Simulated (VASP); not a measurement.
Input for VASP

**KPOINTS**
```
Automatic
0
G
  8 8 8
```

### INCAR
```
SYSTEM  =  Be2C
PREC  =  Accurate; ENCUT  =  600; LREAL  =  .FALSE.
LASPH  =  .TRUE.
EDIFF  =  1E-7; NELM  =  100; ALGO  =  Normal
ISMEAR  =  0; SIGMA  =  0.05
GGA  =  PE
ISIF  =  2
LWAVE  =  .FALSE.; LCHARG  =  .FALSE.
```

### POSCAR
```
Be2C
1
    0.0000000000     2.1645254480     2.1645254480
    2.1645254480     0.0000000000     2.1645254480
    2.1645254480     2.1645254480     0.0000000000
Be C
2 1
Direct
  0.2269002485   0.2730997515   0.2269002485
  0.7500000000   0.7500000000   0.7500000000
  0.0000000000   0.0000000000   0.0000000000
```

POTCAR, in this order: Be C (PBE.64 set). Program: vasp_std.

Question: Translate this PBE calculation to the unnamed code.

Answer: One equivalent input (not run):
Unnamed-code input:
```yaml
crystal:
  lattice:
    - [0.0000000, 2.1645254, 2.1645254]
    - [2.1645254, 0.0000000, 2.1645254]
    - [2.1645254, 2.1645254, 0.0000000]
  atoms:
    - { symbol: Be, position: [0.2269002, 0.2730998, 0.2269002] }
    - { symbol: Be, position: [0.7500000, 0.7500000, 0.7500000] }
    - { symbol: C, position: [0.0000000, 0.0000000, 0.0000000] }
kpoints:
  mp_grid: { grid: [8, 8, 8] }
hamiltonian:
  xc: pbe
  pseudopotentials: { kind: paw }
scf:
  occupations: { method: gaussian, width: 0.05 }
  max_iter: 100
output: { forces: true, stress: true, eigenvalues: true }
```
Limits of the translation: each code has its own PAW files, so the cut-off isn't converted (ENCUT is set for VASP's; basis.ecutwfc is left out, and the unnamed code then takes the one that its files recommend); the unnamed code stops its SCF on the density residual and VASP on the energy change (EDIFF).

The compound is Be2C in the antifluorite structure. This cell was strained or had an atom moved on purpose.
